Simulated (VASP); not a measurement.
**GW on C (Diamond)**

How does the gap of C (Diamond) change from the starting functional to GW? The cell has space group Fd-3m. The start is a cell from a database of measured crystal structures.

Method: PBE; plane waves and PAW (C_GW), in the first sound run; inputs show where later runs differ, in VASP 6.6.1.

## (1) The structure

The structure is cubic, space group Fd-3m (No. 227). The conventional cell has a = 3.567 Å, b = 3.567 Å, c = 3.567 Å, α = 90.00°, β = 90.00°, γ = 90.00°. C has 4 C at 1.54 Å nearest.

Coordinates:

```xyz
2
Lattice="0.0000 1.7834 1.7834 1.7834 0.0000 1.7834 1.7834 1.7834 0.0000" Properties=species:S:1:pos:R:3 pbc="T T T"
C     2.6751    2.6751    2.6751
C     1.7834    1.7834    1.7834
```

## (2) Empty bands

The next step needs empty bands that the ground-state run didn't converge, so the Hamiltonian is diagonalised exactly for NBANDS bands, in a single step. LOPTICS writes the k-derivatives of the orbitals (WAVEDER), which give the long-wavelength limit of the screening.

Contents of INCAR:

```
SYSTEM = C
PREC = Accurate
ENCUT = 440
ISMEAR = 0
SIGMA = 0.01
LREAL = .FALSE.
GGA = PE
NBANDS = 16
ALGO = Exact
NELM = 1
LWAVE = .TRUE.
LCHARG = .FALSE.
LOPTICS = .TRUE.
NEDOS = 1000
CSHIFT = 0.1
```

Contents of POSCAR:

```
C
1.0
    0.0000000000      1.7833700000      1.7833700000
    1.7833700000      0.0000000000      1.7833700000
    1.7833700000      1.7833700000      0.0000000000
C
2
Direct
    0.7500000000      0.7500000000      0.7500000000
    0.5000000000      0.5000000000      0.5000000000
```

Contents of KPOINTS:

```
Automatic mesh
0
Gamma
4 4 4
0 0 0
```

The projector-augmented-wave data sets are C_GW (PBE family, release 64).

Launch:

```sh
> mpirun -np 8 vasp_std
```

What it wrote:

```text
[banner, memory and clock lines left out]
running    8 mpi-ranks, on    1 nodes
 distrk:  each k-point on    8 cores,    1 groups
 distr:  one band on    1 cores,    8 groups

 POSCAR found type information on POSCAR C
 POSCAR found :  1 types and       2 ions
|                                                                             |
|           W    W    AA    RRRRR   N    N  II  N    N   GGGG   !!!           |
|           W    W   A  A   R    R  NN   N  II  NN   N  G    G  !!!           |
|           W    W  A    A  R    R  N N  N  II  N N  N  G       !!!           |
|           W WW W  AAAAAA  RRRRR   N  N N  II  N  N N  G  GGG   !            |
|           WW  WW  A    A  R   R   N   NN  II  N   NN  G    G                |
|           W    W  A    A  R    R  N    N  II  N    N   GGGG   !!!           |
|                                                                             |
|     For optimal performance we recommend to set                             |
|       NCORE = 2 up to number-of-cores-per-socket                            |
|     NCORE specifies how many cores store one orbital (NPAR=cpu/NCORE).      |
|     This setting can greatly improve the performance of VASP for DFT.       |
|     The default, NCORE=1 might be grossly inefficient on modern             |
|     multi-core architectures or massively parallel machines. Do your        |
|     Unfortunately you need to use the default for GW and RPA                |
|     calculations (for HF NCORE is supported but not extensively tested      |
|     yet).                                                                   |
|                                                                             |

 LDA part: xc-table for (Slater+PW92), standard interpolation
 found WAVECAR, reading the header
  number of bands has changed, file:    10 present:    16
  trying to continue reading WAVECAR, but it might fail
 POSCAR, INCAR and KPOINTS ok, starting setup
 FFT: planning ... GRIDC
 FFT: planning ... GRID_SOFT
 FFT: planning ... GRID
 reading WAVECAR
 random initialization beyond band           10
 the WAVECAR file was read successfully
 initial charge from wavefunction
 entering main loop
       N       E                     dE             d eps       ncg     rms          rms(c)
DIA:   1    -0.180302845074E+02   -0.18030E+02    0.00000E+00     0   0.000E+00
   1 F= -.18030285E+02 E0= -.18030285E+02  d E =-.291126E-17
 writing wavefunctions
 optical routines
 imaginary and real dielectric function
 recalculating local potential from charge density
 direction            1
 direction            2
 direction            3
```

Run time: 1.4 s. Hardware: 8 MPI ranks of Intel Xeon Platinum 8259CL at 2.50GHz (Skylake/Cascade Lake), shared host; peak memory 0.8 GiB.

Lines that name or quote the potential files are left out of all logs, and their timing lines are given in words.

OUTCAR, selected parts (step 2):

```text
ion  position               nearest neighbor table
   1  0.750  0.750  0.750-   2 1.54   2 1.54   2 1.54   2 1.54
   2  0.500  0.500  0.500-   1 1.54   1 1.54   1 1.54   1 1.54

  LATTYP: Found a face centered cubic cell.
 ALAT       =     3.5667400000

 Subroutine GETGRP returns: Found 48 space group operations
 (whereof 24 operations were pure point group operations)

The static configuration has the point symmetry T_d .
 The point group associated with its full space group is O_h .

 Found      8 irreducible k-points:

   k-points           NKPTS =      8   k-points in BZ     NKDIM =      8   number of bands    NBANDS=     16

   dimension x,y,z NGX =    18 NGY =   18 NGZ =   18
   dimension x,y,z NGXF=    36 NGYF=   36 NGZF=   36

   ENCUT  =  440.0 eV  32.34 Ry    5.69 a.u.   4.31  4.31  4.31*2*pi/ulx,y,z

   NELECT =       8.0000    total number of electrons

 k-points in reciprocal lattice and weights: Automatic mesh
   0.00000000  0.00000000  0.00000000       0.016
   0.25000000  0.00000000  0.00000000       0.125
   0.50000000  0.00000000  0.00000000       0.062
   0.25000000  0.25000000  0.00000000       0.094
   0.50000000  0.25000000  0.00000000       0.375
  -0.25000000  0.25000000  0.00000000       0.188
   0.50000000  0.50000000  0.00000000       0.047
  -0.25000000  0.50000000  0.25000000       0.094

 average (electrostatic) potential at core
       1 -45.3067       2 -45.3067

 E-fermi :   9.8508

 k-point     1 :       0.0000    0.0000    0.0000
  band No.  band energies     occupation
      1     -11.6919      2.00000
      2       9.7941      2.00000
      3       9.7941      2.00000
      4       9.7941      2.00000
      5      15.3788      0.00000
      6      15.3788      0.00000
      7      15.3788      0.00000
      8      23.1128      0.00000
      9      29.0791      0.00000
    ...

 k-point     2 :       0.2500    0.0000    0.0000
  band No.  band energies     occupation
      1      -9.9767      2.00000
      2       3.2035      2.00000
      3       8.0497      2.00000
      4       8.0497      2.00000
      5      17.5796      0.00000
      6      17.5796      0.00000
      7      17.9335      0.00000
      8      24.4257      0.00000
      9      30.5013      0.00000
    ...

 k-point     3 :       0.5000    0.0000    0.0000
  band No.  band energies     occupation
      1      -5.9155      2.00000
      2      -3.5889      2.00000
      3       6.9997      2.00000
      4       6.9997      2.00000
      5      18.2468      0.00000
      6      18.2468      0.00000
      7      18.6304      0.00000
      8      25.4890      0.00000
      9      31.6884      0.00000
    ...

  Total       -0.2133314     -0.2133314     -0.2133314     -0.0000000     -0.0000000      0.0000000
  in kB      -30.1308290    -30.1308290    -30.1308290     -0.0000000     -0.0000000      0.0000000
  external PRESSURE =     -30.1308290 kB  Pullay stress =       0.0000000 kB

  energy-cutoff  :      440.00
  volume of cell :       11.34
      direct lattice vectors                 reciprocal lattice vectors
     0.000000000  1.783370000  1.783370000    -0.280368067  0.280368067  0.280368067
     1.783370000  0.000000000  1.783370000     0.280368067 -0.280368067  0.280368067
     1.783370000  1.783370000  0.000000000     0.280368067  0.280368067 -0.280368067

 POSITION                                       TOTAL-FORCE (eV/Angst)
 -----------------------------------------------------------------------------------
      2.67505      2.67505      2.67505        -0.000000     -0.000000     -0.000000
      1.78337      1.78337      1.78337         0.000000      0.000000      0.000000
 -----------------------------------------------------------------------------------
    total drift:                                0.000000     -0.000000      0.000000

  FREE ENERGIE OF THE ION-ELECTRON SYSTEM (eV)
  ---------------------------------------------------
  free  energy   TOTEN  =       -18.0302845074 eV

  energy  without entropy=      -18.0302845074  energy(sigma->0) =      -18.03028451

 plasma frequency squared (from intraband transitions) (eV^2)
  --------------------------------------------------------------------------------------
       0.000       0.000       0.000
       0.000       0.000       0.000
      -0.000       0.000       0.000

[... 3 further parts left out ...]
```

The gap is read on the k-mesh alone, so it is an upper bound where the band edges lie off the mesh.

A gap read on the k-mesh alone can miss the band edges.

Numbers from this step:

| Item | Value |
| --- | --- |
| gap on the k-mesh | 4.434 eV |
| least direct gap on the k-mesh | 5.585 eV |

WAVECAR now holds 16 bands for 8 electrons. Its independent-particle dielectric tensor has xx, yy, zz = 7.5, 7.5, 7.5 on this mesh, which isn't tested for convergence in mesh or bands and lacks local fields.

## (3) G0W0, bands in the sums 16

This step: G0W0 on PBE; plane waves and PAW (C_GW) (VASP 6.6.1).

G0W0 keeps orbitals and screening fixed and shifts each of the lowest NBANDSGW levels once.

Contents of INCAR:

```
SYSTEM = C
PREC = Accurate
ENCUT = 440
ISMEAR = 0
SIGMA = 0.01
LREAL = .FALSE.
GGA = PE
NBANDS = 16
ALGO = EVGW0
NELMGW = 1
ENCUTGW = 200
NOMEGA = 64
PRECFOCK = Fast
NBANDSGW = 16
LWAVE = .FALSE.
LCHARG = .FALSE.
```

POSCAR is that of step 2.

KPOINTS is that of step 2.

Launch:

```sh
> mpirun -np 8 vasp_std
```

What it wrote:

```text
[banner, memory and clock lines left out]
running    8 mpi-ranks, on    1 nodes
 distrk:  each k-point on    8 cores,    1 groups
 distr:  one band on    1 cores,    8 groups

 POSCAR found type information on POSCAR C
 POSCAR found :  1 types and       2 ions
 [... a notice as in an earlier step ...]

|                                                                             |
|           W    W    AA    RRRRR   N    N  II  N    N   GGGG   !!!           |
|           W    W   A  A   R    R  NN   N  II  NN   N  G    G  !!!           |
|           W    W  A    A  R    R  N N  N  II  N N  N  G       !!!           |
|           W WW W  AAAAAA  RRRRR   N  N N  II  N  N N  G  GGG   !            |
|           WW  WW  A    A  R   R   N   NN  II  N   NN  G    G                |
|           W    W  A    A  R    R  N    N  II  N    N   GGGG   !!!           |
|                                                                             |
|     The default for ENCUTGWSOFT is different in this version of VASP.       |
|     please manually set ENCUTGWSOFT =200 in the INCAR file.                 |
|                                                                             |

 LDA part: xc-table for (Slater+PW92), standard interpolation
 found WAVECAR, reading the header
 POSCAR, INCAR and KPOINTS ok, starting setup
 FFT: planning ... GRIDC
 FFT: planning ... GRID_SOFT
 FFT: planning ... GRID
 reading WAVECAR
 the WAVECAR file was read successfully
 initial charge from wavefunction
 available memory per node:     67.68 GB, setting MAXMEM to     69304

 The Fermi energy was updated, please check that it is located mid-gap
 values below the HOMO (VB) or above the LUMO (CB) will cause erroneous energies
 E-fermi :  12.0111

 calculate exact exchange contribution
 the WAVEDER file was read successfully
energies w=
    0.000    0.000    0.968    0.000    1.933    0.000    2.895    0.000
    3.849    0.000    4.796    0.000    5.733    0.000    6.660    0.000
    7.574    0.000    8.477    0.000    9.367    0.000   10.244    0.000
   11.110    0.000   11.964    0.000   12.807    0.000   13.640    0.000
   14.465    0.000   15.282    0.000   16.093    0.000   16.900    0.000
   17.703    0.000   18.506    0.000   19.308    0.000   20.114    0.000
   20.923    0.000   21.739    0.000   22.563    0.000   23.399    0.000
   24.248    0.000   25.114    0.000   25.999    0.000   26.906    0.000
   27.840    0.000   28.804    0.000   29.803    0.000   30.842    0.000
   31.925    0.000   33.060    0.000   34.255    0.000   35.515    0.000
   36.854    0.000   38.280    0.000   39.806    0.000   41.449    0.000
   43.228    0.000   45.163    0.000   47.283    0.000   49.618    0.000
   52.211    0.000   55.111    0.000   58.382    0.000   62.105    0.000
   66.388    0.000   71.371    0.000   77.247    0.000   84.282    0.000
   92.858    0.000  103.543    0.000  117.215    0.000  135.315    0.000
  160.377    0.000  197.311    0.000  257.040    0.000  369.784    0.000
 responsefunction array rank=      80
 LDA part: xc-table for (Slater+PW92), standard interpolation

 min. memory requirement per mpi rank     43.7 MB, per node    349.6 MB

 allocating   8 responsefunctions rank=    80
 shmem allocating  64 responsefunctions rank=    80
 response function shared by NCSHMEM nodes    1
 Doing            8  frequencies on each core in blocks of           64
NQ=   1    0.0000    0.0000    0.0000,
|.........|.........|.........|.........|.........|.........|.........|.........
 performed         10000 updates of chi_q(r,r)
 total number of BLAS operations          0.35 Gflops
NQ=   2    0.2500    0.0000    0.0000,
|.........|.........|.........|.........|.........|.........|.........|.........
 performed         34000 updates of chi_q(r,r)
 total number of BLAS operations          1.26 Gflops
NQ=   3    0.5000    0.0000    0.0000,
|.........|.........|.........|.........|.........|.........|.........|.........
 performed         54000 updates of chi_q(r,r)
 total number of BLAS operations          2.20 Gflops
NQ=   4    0.2500    0.2500    0.0000,
|.........|.........|.........|.........|.........|.........|.........|.........
 performed         78000 updates of chi_q(r,r)
 total number of BLAS operations          3.34 Gflops
NQ=   5    0.5000    0.2500    0.0000,
|.........|.........|.........|.........|.........|.........|.........|.........
 performed        113000 updates of chi_q(r,r)
 total number of BLAS operations          4.91 Gflops
NQ=   6   -0.2500    0.2500    0.0000,
|.........|.........|.........|.........|.........|.........|.........|.........
 performed        144000 updates of chi_q(r,r)
 total number of BLAS operations          6.34 Gflops
NQ=   7    0.5000    0.5000    0.0000,
|.........|.........|.........|.........|.........|.........|.........|.........
 performed        161000 updates of chi_q(r,r)
 total number of BLAS operations          6.91 Gflops
NQ=   8   -0.2500    0.5000    0.2500,
|.........|.........|.........|.........|.........|.........|.........|.........
 performed        184000 updates of chi_q(r,r)
 total number of BLAS operations          7.78 Gflops
 resolving degeneracies of screened two electron integrals

 calculate QP shifts <psi_nk| G(iteration)W_0 |psi_nk>: iteration 1
 entering main loop
```

Wall time 3 s (8 MPI ranks); peak memory 0.83 GiB.

OUTCAR, selected parts (step 3):

```text
 Found      8 irreducible k-points:

   k-points           NKPTS =      8   k-points in BZ     NKDIM =     64   number of bands    NBANDS=     16

   NELECT =       8.0000    total number of electrons

 E-fermi :  12.0111

 QP shifts <psi_nk| G(iteration)W_0 |psi_nk>: iteration 1
 for sc-GW calculations column KS-energies equals QP-energies in previous step
 and V_xc(KS)=  KS-energies - (<T + V_ion + V_H > + <T+V_H+V_ion>^1  + <V_x>^1)
 k-point   1 :       0.0000    0.0000    0.0000
  band No.  KS-energies  QP-energies   sigma(KS)   V_xc(KS)     V^pw_x(r,r')   Z            occupation Imag(sigma)
      1     -11.6919     -12.8755     -16.3031     -14.7702     -25.4036       0.7721       2.0000       1.5527
      2       9.7941       9.8782     -16.7013     -16.8027     -19.5047       0.8295       2.0000       0.0694
      3       9.7941       9.8782     -16.7013     -16.8027     -19.5047       0.8295       2.0000       0.0694
      4       9.7941       9.8782     -16.7013     -16.8027     -19.5047       0.8295       2.0000       0.0694
      5      15.3788      17.2557     -13.2359     -15.5181      -9.0970       0.8224       0.0000      -0.0807
      6      15.3788      17.2557     -13.2359     -15.5181      -9.0970       0.8224       0.0000      -0.0807
      7      15.3788      17.2557     -13.2359     -15.5181      -9.0970       0.8224       0.0000      -0.0807
      8      23.1128      24.8776     -14.0869     -16.3824      -7.6915       0.7688       0.0000      -0.2188
    ...

 k-point   2 :       0.2500    0.0000    0.0000
  band No.  KS-energies  QP-energies   sigma(KS)   V_xc(KS)     V^pw_x(r,r')   Z            occupation Imag(sigma)
      1      -9.9767     -11.1072     -16.3686     -14.8992     -24.9790       0.7694       2.0000       1.2946
      2       3.2035       2.6799     -16.3344     -15.6793     -20.6343       0.7992       2.0000       0.1383
      3       8.0497       7.9930     -16.5549     -16.4860     -19.7062       0.8229       2.0000       0.0803
      4       8.0497       7.9930     -16.5549     -16.4860     -19.7062       0.8229       2.0000       0.0803
      5      17.5796      19.5860     -13.2257     -15.6825      -8.6187       0.8167       0.0000      -0.0996
      6      17.5796      19.5860     -13.2257     -15.6825      -8.6187       0.8167       0.0000      -0.0996
      7      17.9335      19.6761     -13.5441     -15.6862      -8.8359       0.8135       0.0000      -0.1057
      8      24.4257      26.3796     -13.2108     -15.7347      -6.7049       0.7741       0.0000      -0.2588
    ...

 k-point   3 :       0.5000    0.0000    0.0000
  band No.  KS-energies  QP-energies   sigma(KS)   V_xc(KS)     V^pw_x(r,r')   Z            occupation Imag(sigma)
      1      -5.9155      -6.8927     -16.9448     -15.6479     -24.5822       0.7535       2.0000       0.7557
      2      -3.5889      -4.4178     -15.6711     -14.5828     -21.9706       0.7616       2.0000       0.4172
      3       6.9997       6.8255     -16.6351     -16.4220     -20.1320       0.8180       2.0000       0.0912
      4       6.9997       6.8255     -16.6351     -16.4220     -20.1320       0.8180       2.0000       0.0912
      5      18.2468      20.2094     -12.7414     -15.1408      -7.9660       0.8179       0.0000      -0.1056
      6      18.2468      20.2094     -12.7414     -15.1408      -7.9660       0.8179       0.0000      -0.1056
      7      18.6304      20.2377     -13.6613     -15.6481      -8.6559       0.8090       0.0000      -0.1157
      8      25.4890      27.3001     -11.6134     -13.9351      -5.1010       0.7801       0.0000      -0.2676
    ...

[... 8 parts as in an earlier step ...]

[... 5 further parts left out ...]
```

This step gave:

| Property | Result |
| --- | --- |
| quasiparticle gap on the mesh | 5.850 eV |
| smallest direct quasiparticle gap on the mesh | 7.378 eV |
| gap of the starting orbitals on the mesh | 4.434 eV |

GW takes the gap from 4.434 to 5.850 eV. The value holds for 16 bands, ENCUTGW = 200 eV and this mesh, and isn't shown to be converged in them.

## (4) Empty bands

This step: PBE; plane waves and PAW (C_GW) (VASP 6.6.1).

The empty bands are made again, for the run that follows.

Contents of INCAR:

```
SYSTEM = C
PREC = Accurate
ENCUT = 440
ISMEAR = 0
SIGMA = 0.01
LREAL = .FALSE.
GGA = PE
NBANDS = 24
ALGO = Exact
NELM = 1
LWAVE = .TRUE.
LCHARG = .FALSE.
LOPTICS = .TRUE.
NEDOS = 1000
CSHIFT = 0.1
```

POSCAR is that of step 3.

KPOINTS is that of step 3.

Launch:

```sh
> mpirun -np 8 vasp_std
```

What it wrote:

```text
[banner, memory and clock lines left out]
running    8 mpi-ranks, on    1 nodes
[...]
[... a notice as in an earlier step ...]

 LDA part: xc-table for (Slater+PW92), standard interpolation
 found WAVECAR, reading the header
  number of bands has changed, file:    10 present:    24
  trying to continue reading WAVECAR, but it might fail
 POSCAR, INCAR and KPOINTS ok, starting setup
[...]
reading WAVECAR
 random initialization beyond band           10
 the WAVECAR file was read successfully
 initial charge from wavefunction
 entering main loop
       N       E                     dE             d eps       ncg     rms          rms(c)
DIA:   1    -0.180302845073E+02   -0.18030E+02    0.00000E+00     0   0.000E+00
   1 F= -.18030285E+02 E0= -.18030285E+02  d E =-.292458E-80
 writing wavefunctions
 optical routines
 imaginary and real dielectric function
 recalculating local potential from charge density
 direction            1
 direction            2
 direction            3
```

Wall time 1.4 s (8 MPI ranks); peak memory 0.78 GiB; 5.9 s of CPU time.

From OUTCAR (step 4):

```text
 POSITION                                       TOTAL-FORCE (eV/Angst)
 -----------------------------------------------------------------------------------
      2.67505      2.67505      2.67505         0.000000      0.000000      0.000000
      1.78337      1.78337      1.78337        -0.000000     -0.000000     -0.000000
 -----------------------------------------------------------------------------------
    total drift:                                0.000000     -0.000000      0.000000

  FREE ENERGIE OF THE ION-ELECTRON SYSTEM (eV)
  ---------------------------------------------------
  free  energy   TOTEN  =       -18.0302845073 eV

  energy  without entropy=      -18.0302845073  energy(sigma->0) =      -18.03028451

[... 2 parts as in an earlier step ...]

[... 2 further parts left out ...]
[key lines of the parts left out:]
E-fermi :   9.9272
```

WAVECAR now holds 24 bands for 8 electrons.

(Part 1 of 4 ends here.)

[Lines on the potential files, build, host, timing and source positions are cut from VASP's logs without a mark.]

[Logs are printed without paths, hosts, clocks, repeated set-up lines and the standing remarks that a program may print on its own settings, such as how far it seeks lower states.]

[Hosts, paths, dates, database ids (printed as entryN), source tags and the programs' standing remarks are cut or masked in the printed files.]

[Pressures printed for these runs are not shown converged in the cutoff: they can be off by several GPa and have the wrong sign.]

[In band tables of VASP the shares of atoms and orbitals are scaled to a sum of 1 inside the atoms' spheres.]
